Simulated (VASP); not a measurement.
Output of a VASP run:

### OSZICAR
```
       N       E                     dE             d eps       ncg     rms          rms(c)
DAV:   1     0.130564445833E+03    0.13056E+03   -0.91603E+03   560   0.834E+02
DAV:   2    -0.168956166769E+02   -0.14746E+03   -0.14219E+03   772   0.176E+02
DAV:   3    -0.277099030298E+02   -0.10814E+02   -0.10717E+02   676   0.541E+01
DAV:   4    -0.279345498090E+02   -0.22465E+00   -0.22392E+00   724   0.850E+00
DAV:   5    -0.279400315193E+02   -0.54817E-02   -0.54791E-02   696   0.126E+00    0.935E+00
DAV:   6    -0.275741454566E+02    0.36589E+00   -0.47328E-01   660   0.318E+00    0.545E+00
DAV:   7    -0.274868767870E+02    0.87269E-01   -0.43081E-01   640   0.315E+00    0.873E-01
DAV:   8    -0.274883119357E+02   -0.14351E-02   -0.32805E-02   668   0.988E-01    0.373E-01
DAV:   9    -0.274889189874E+02   -0.60705E-03   -0.19332E-03   684   0.264E-01    0.143E-01
DAV:  10    -0.274890204172E+02   -0.10143E-03   -0.28001E-04   672   0.926E-02    0.585E-02
DAV:  11    -0.274890949613E+02   -0.74544E-04   -0.10763E-04   664   0.649E-02    0.204E-02
DAV:  12    -0.274890989129E+02   -0.39517E-05   -0.54571E-06   672   0.144E-02    0.105E-02
DAV:  13    -0.274891004166E+02   -0.15037E-05   -0.29577E-06   532   0.981E-03    0.425E-03
DAV:  14    -0.274891005291E+02   -0.11249E-06   -0.26479E-07   428   0.350E-03
   1 F= -.27489101E+02 E0= -.27489101E+02  d E =-.460759E-34
```

OUTCAR:
```
------------------------ aborting loop because EDIFF is reached ----------------------------------------
  FORCE on cell =-STRESS in cart. coord.  units (eV):
  Direction    XX          YY          ZZ          XY          YZ          ZX
  --------------------------------------------------------------------------------------
  Total       -0.9887012     -0.3282396     -0.0445826      0.2175073      0.3234724     -0.4102988
  in kB       -8.4211853     -2.7957548     -0.3797289      1.8526013      2.7551506     -3.4946877
  external PRESSURE =      -3.8655563 kB  Pullay stress =       0.0000000 kB
  volume of cell :      188.11
      direct lattice vectors                 reciprocal lattice vectors
    -3.355977000  4.748780000  2.950811000     0.000000000  0.105290201  0.169444942
     3.355977000 -4.748780000  2.950811000     0.148987910  0.000000000  0.169444942
     3.355977000  4.748780000 -2.950811000     0.148987910  0.105290201  0.000000000
  FREE ENERGIE OF THE ION-ELECTRON SYSTEM (eV)
  ---------------------------------------------------
  free  energy   TOTEN  =       -27.4891005291 eV

  energy  without entropy=      -27.4891005291  energy(sigma->0) =      -27.48910053
```
(Selected blocks of OUTCAR.)

POSCAR:
```
SiSe2
1
   -3.3559770000     4.7487800000     2.9508110000
    3.3559770000    -4.7487800000     2.9508110000
    3.3559770000     4.7487800000    -2.9508110000
Si Se
2 4
Direct
  0.7569720000   0.7586060000   0.0091700000
  0.2483930000   0.2527300000  -0.0006030000
  0.3752740000   0.7008410000   0.0659300000
  0.6204310000   0.2993170000   0.9273500000
  0.1316200000   0.1932600000   0.3218160000
  0.8673090000   0.7952450000   0.6763360000
```

Task: Write an INCAR and KPOINTS that could have produced this output.

Result: This is not unique; one that fits is the input of the run itself, PBE GGA, plane waves, VASP's PBE PAW potentials (set 64).

KPOINTS:
```
Automatic mesh
0
Gamma
3 3 3
0 0 0
```

### INCAR
```
ALGO=Normal
EDIFF=1E-6
ENCUT=300
GGA=PE
ISIF=2
ISMEAR=0
LASPH=.TRUE.
LCHARG=.FALSE.
LMAXMIX=4
LREAL=.FALSE.
LWAVE=.FALSE.
NELM=100
PREC=Accurate
SIGMA=0.01
SYSTEM=SiSe2
```

POTCAR, in this order: Si Se (PBE.64 set). Program: vasp_std.

The structure comes from a computed database's SiSe2 entry; how it stands against other phases isn't given here. The cell was not relaxed at this level, atoms are displaced from their ideal sites. The k-mesh is coarse (spacing up to 0.47 per Å, 2π included), so the numbers may not be converged in it.
